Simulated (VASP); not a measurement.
# ZrOs (Fm-3m) in VASP: notebook

ZrOs is run at these levels: r2SCAN; tasks: single point.

Everything below comes from runs of VASP 6.6.1. Logs are shortened: lines on timing, memory, paths and dates and some standing lists are left out, and cuts for length are marked.

## 1. The cell of the first run

It takes space group Fm-3m (No. 225, cubic). Conventional cell: a = 4.976 Å, b = 4.976 Å, c = 4.976 Å, α = 90.00°, β = 90.00°, γ = 90.00°. Within 3.3 Å of Zr (site symmetry m-3m) lie 6 Os at 2.49 Å. Within 3.3 Å of Os (site symmetry m-3m) lie 6 Zr at 2.49 Å.

## 2. Single point, r2SCAN

Input file POSCAR:

```
ZrOs
1.0
    0.0000000000      2.4878510800      2.4878510800
    2.4878510800      0.0000000000      2.4878510800
    2.4878510800      2.4878510800      0.0000000000
Zr Os
1 1
Direct
    0.0000000000      0.0000000000      0.0000000000
    0.5000000000      0.5000000000      0.5000000000
```

Input file INCAR.step1:

```
ALGO = Normal
EDIFF = 1E-5
ENCUT = 660
GGA = PE
GGA_COMPAT = False
ISMEAR = -1
LASPH = True
LCHARG = False
LREAL = False
LWAVE = True
NBANDS = 17
NELM = 120
PREC = Accurate
SIGMA = 0.1
```

Input file INCAR.step2:

```
ALGO = Normal
EDIFF = 1E-6
ENCUT = 660
GGA_COMPAT = False
ISIF = 2
ISMEAR = -1
ISTART = 1
LASPH = True
LCHARG = True
LELF = True
LMIXTAU = True
LREAL = False
LVHAR = True
LWAVE = False
METAGGA = R2SCAN
NBANDS = 17
NELM = 120
PREC = Accurate
SIGMA = 0.1
```

Input file KPOINTS:

```
k-points
0
Gamma
  6 6 6
```

Potentials or basis: VASP PAW PBE potentials, release 64 (Zr_sv, Os).

Run with:

```console
$ cat potpaw_PBE.64/Zr_sv/POTCAR potpaw_PBE.64/Os/POTCAR > POTCAR
$ cp INCAR.step1 INCAR
$ mpirun -np 1 vasp_std > vasp.out
$ cp INCAR.step2 INCAR
$ mpirun -np 1 vasp_std > vasp.out
```

OUTCAR:

```text
EDIFF = 1E-6
   ENCUT = 660
   ISIF = 2
   ISMEAR = -1
   ISTART = 1
   LASPH = True
   LREAL = False
   METAGGA = R2SCAN
   NELM = 120
   PREC = Accurate

 ion  position               nearest neighbor table
   1  0.000  0.000  0.000-   2 2.49   2 2.49   2 2.49   2 2.49   2 2.49   2 2.49
   2  0.500  0.500  0.500-   1 2.49   1 2.49   1 2.49   1 2.49   1 2.49   1 2.49

  LATTYP: Found a face centered cubic cell.
 ALAT       =     4.9757021600

  Lattice vectors:

 A1 = (   0.0000000000,   2.4878510800,   2.4878510800)
 A2 = (   2.4878510800,   0.0000000000,   2.4878510800)
 A3 = (   2.4878510800,   2.4878510800,   0.0000000000)

Analysis of symmetry for initial positions (statically):
=====================================================================
 Subroutine PRICEL returns:
 Original cell was already a primitive cell.

 Routine SETGRP: Setting up the symmetry group for a
 face centered cubic supercell.

 Subroutine GETGRP returns: Found 48 space group operations
 (whereof 48 operations were pure point group operations)
 out of a pool of 48 trial point group operations.

The static configuration has the point symmetry O_h .

Analysis of symmetry for dynamics (positions and initial velocities):
=====================================================================
 Subroutine PRICEL returns:
 Original cell was already a primitive cell.

 Routine SETGRP: Setting up the symmetry group for a
 face centered cubic supercell.

 Subroutine GETGRP returns: Found 48 space group operations
 (whereof 48 operations were pure point group operations)
 out of a pool of 48 trial point group operations.

The dynamic configuration has the point symmetry O_h .

 Subroutine INISYM returns: Found 48 space group operations
 (whereof 48 operations are pure point group operations),
 and found     1 'primitive' translations

----------------------------------------------------------------------------------------

                                     Primitive cell

  volume of cell :      30.7966

  direct lattice vectors                    reciprocal lattice vectors
     0.000000000  2.487851080  2.487851080    -0.200976660  0.200976660  0.200976660
     2.487851080  0.000000000  2.487851080     0.200976660 -0.200976660  0.200976660
     2.487851080  2.487851080  0.000000000     0.200976660  0.200976660 -0.200976660

[... 69 lines left out ...]
   LNONCOLLINEAR =      F non collinear calculations
   LSORBIT =      F    spin-orbit coupling
   LASPH  =      T    aspherical Exc in radial PAW
   ENCUT  =  660.0 eV  48.51 Ry    6.96 a.u.   7.37  7.37  7.37*2*pi/ulx,y,z
   NELM   =    120;   NELMIN=  2; NELMDL=  0     # of ELM steps
   EDIFF  = 0.1E-05   stopping-criterion for ELM
   LREAL  =      F    real-space projection
   EDIFFG = 0.1E-04   stopping-criterion for IOM
   NSW    =      0    number of steps for IOM
   IBRION =     -1    ionic relax: 0-MD 1-quasi-New 2-CG
   NFREE  =      0    steps in history (QN), initial steepest desc. (CG)
   ISIF   =      2    stress and relaxation
   ISYM   =      2    0-nonsym 1-usesym 2-fastsym
   POTIM  = 0.5000    time-step for ionic-motion
   TEBEG  =    0.0;   TEEND  =   0.0 temperature during run
   PSTRESS=    0.0 pullay stress
   NELECT =      20.0000    total number of electrons
   NUPDOWN=      -1.0000    fix difference up-down
   EMIN   =  10.00;   EMAX   =-10.00  energy-range for DOS
   EFERMI =   0.00;   METHOD = LEGACY
   ISMEAR =    -1;   SIGMA  =   0.10  broadening in eV -4-tet -1-fermi 0-gaus
   EFERMI_NEDOS =   21; number of points for ismear=-14 and -15
   IALGO  =     38    algorithm
   IMIX   =      4    mixing-type and parameters
     AMIX     =   0.40;   BMIX     =  1.00
     AMIX_MAG =   1.60;   BMIX_MAG =  1.00
  volume/ion in A,a.u.               =      15.40       103.91
  Fermi-wavevector in a.u.,A,eV,Ry     =   1.417698  2.679061 27.345916  2.009868
  Thomas-Fermi vector in A             =   2.538901
   LORBIT       =      0    0 simple, 1 ext, 2 COOP (PROOUT), +10 PAW based schemes
   METAGGA = R2SCAN    functional components
   LHFCALC =     F    Hartree Fock is set to
   AEXX    =    0.0000 exact exchange contribution
   IVDW    =     0    specifies the selected vdW correction
   LEPSILON=     F    determine dielectric tensor
   LRPA    =     F    only Hartree local field effects (RPA)
 non-spin polarized calculation
  energy-cutoff  :      660.00
  volume of cell :       30.80
 maximum number of plane-waves:      1243
 NGX is ok and might be reduce to    30
   NGX = 15   NGY = 15   NGZ = 15

 number of electron      19.9999999 magnetization

 Free energy of the ion-electron system (eV)
  ---------------------------------------------------
  ext. energy  EPLUGINS =         0.00000000
  ---------------------------------------------------
  free energy    TOTEN  =       -73.68859437 eV

  energy without entropy =      -73.64986492  energy(sigma->0) =      -73.66922965

 E-fermi :  10.7276     XC(G=0): -14.2162

 val. band max:       10.7208178070   @ k =   0.5000   0.5000   0.0000
 cond. band min:      10.7440190995   @ k =  -0.3333   0.5000   0.1667
 fundamental gap:      0.0232012926
 Fermi energy:        10.7276449106

 k-point     1 :       0.0000    0.0000    0.0000
  band No.  band energies     occupation
      1     -38.8522      2.00000
      2     -16.1767      2.00000
      3     -16.1767      2.00000
      4     -16.1767      2.00000
      5       2.9879      2.00000
      6       5.7725      2.00000
[... 297 lines left out ...]
      4     -16.3857      2.00000
      5       5.1828      2.00000
      6       6.9483      2.00000
[... 9 lines left out ...]
     16      18.1054      0.00000
     17      22.5127      0.00000

------------------------ aborting loop because EDIFF is reached ----------------------------------------

  FORCE on cell =-STRESS in cart. coord.  units (eV):
  Direction    XX          YY          ZZ          XY          YZ          ZX
  --------------------------------------------------------------------------------------
  -------------------------------------------------------------------------------------
  Total       12.8117717     12.8117717     12.8117717      0.0000000      0.0000000      0.0000000
  in kB      666.5252943    666.5252943    666.5252943      0.0000000      0.0000000      0.0000000
  external PRESSURE =     666.5252943 kB  Pullay stress =       0.0000000 kB

 VOLUME and BASIS-vectors are now :
 -----------------------------------------------------------------------------
  energy-cutoff  :      660.00
  volume of cell :       30.80
      direct lattice vectors                 reciprocal lattice vectors
     0.000000000  2.487851080  2.487851080    -0.200976660  0.200976660  0.200976660
     2.487851080  0.000000000  2.487851080     0.200976660 -0.200976660  0.200976660
     2.487851080  2.487851080  0.000000000     0.200976660  0.200976660 -0.200976660

 POSITION                                       TOTAL-FORCE (eV/Angst)
 -----------------------------------------------------------------------------------
      0.00000      0.00000      0.00000         0.000000      0.000000     -0.000000
      2.48785      2.48785      2.48785        -0.000000     -0.000000      0.000000
 -----------------------------------------------------------------------------------
    total drift:                               -0.000000      0.000000      0.000000

  FREE ENERGIE OF THE ION-ELECTRON SYSTEM (eV)
  ---------------------------------------------------
  free  energy   TOTEN  =       -73.6885943704 eV

  energy  without entropy=      -73.6498649244  energy(sigma->0) =      -73.66922965
```

Wall time 54 s (1 thread of Intel Xeon 8481C, shared host); peak memory 0.18 GiB.

Results:

```yaml
Free_energy: -73.6886 eV
Pressure: 66.7 GPa
```

Levels at points of the mesh, in eV from the Fermi level:
```
           k point  band 8  band 9  band 10  band 11  band 12  band 13
(0.00, 0.00, 0.00)   -4.58   -4.58    -4.58     6.88     6.88     6.88
(0.50, 0.00, 0.00)   -1.70   -0.30    -0.30     0.46     0.46     1.54
(0.50, 0.50, 0.00)   -2.49   -0.01    -0.01     0.84     4.78     4.78
```

Caveat: the k points lie up to 0.36 Å⁻¹ apart; the PAW data sets were made with another functional, which shifts forces and pressure a little; spin-orbit coupling is left out, which moves the levels of the heavy elements.

## 3. Single point, r2SCAN

POSCAR is that of step 2.

Input file INCAR.step1:

```
SYSTEM = ZrOs
PREC = Accurate ; ENCUT = 660
ISMEAR = -1 ; SIGMA = 0.1
LREAL = .FALSE. ; LASPH = .TRUE.
NELM = 120 ; NBANDS = 17
GGA = PE ; ALGO = Normal
EDIFF = 1E-5 ; LWAVE = .TRUE.
LCHARG = .FALSE. ; GGA_COMPAT = .FALSE.
```

Input file INCAR.step2:

```
SYSTEM = ZrOs
PREC = Accurate ; ENCUT = 660
EDIFF = 1E-6 ; ISMEAR = -1
SIGMA = 0.1 ; LREAL = .FALSE.
LASPH = .TRUE. ; NELM = 120
ALGO = Normal ; ISIF = 2
LWAVE = .FALSE. ; LCHARG = .FALSE.
METAGGA = R2SCAN ; LMIXTAU = .TRUE.
NBANDS = 17 ; ISTART = 1
GGA_COMPAT = .FALSE.
```

Input file KPOINTS:

```
regular mesh
0
G
  6 6 6
  0 0 0
```

Potentials or basis: VASP PAW PBE potentials, release 64 (Zr_sv, Os).

Run with:

```console
$ cat potpaw_PBE.64/Zr_sv/POTCAR potpaw_PBE.64/Os/POTCAR > POTCAR
$ cp INCAR.step1 INCAR
$ mpirun -np 1 vasp_std > vasp.out
$ cp INCAR.step2 INCAR
$ mpirun -np 1 vasp_std > vasp.out
```

Wall time 67 s (1 thread of Intel Xeon 8481C, shared host); peak memory 0.18 GiB.

It converged, with:

```yaml
Free_energy: -73.6886 eV
Pressure: 66.7 GPa
```

Levels at points of the mesh, in eV from the Fermi level:
```tsv
k point	band 7	band 8	band 9	band 10	band 11	band 12	band 13	band 14
(0.00, 0.00, 0.00)	-4.96	-4.58	-4.58	-4.58	6.88	6.88	6.88	7.83
(0.50, 0.00, 0.00)	-1.70	-1.70	-0.30	-0.30	0.46	0.46	1.54	3.78
(0.50, 0.50, 0.00)	-3.78	-2.49	-0.01	-0.01	0.84	4.78	4.78	7.05
```

Caveat: the k points lie up to 0.36 Å⁻¹ apart; the PAW data sets were made with another functional, which shifts forces and pressure a little; spin-orbit coupling is left out, which moves the levels of the heavy elements.
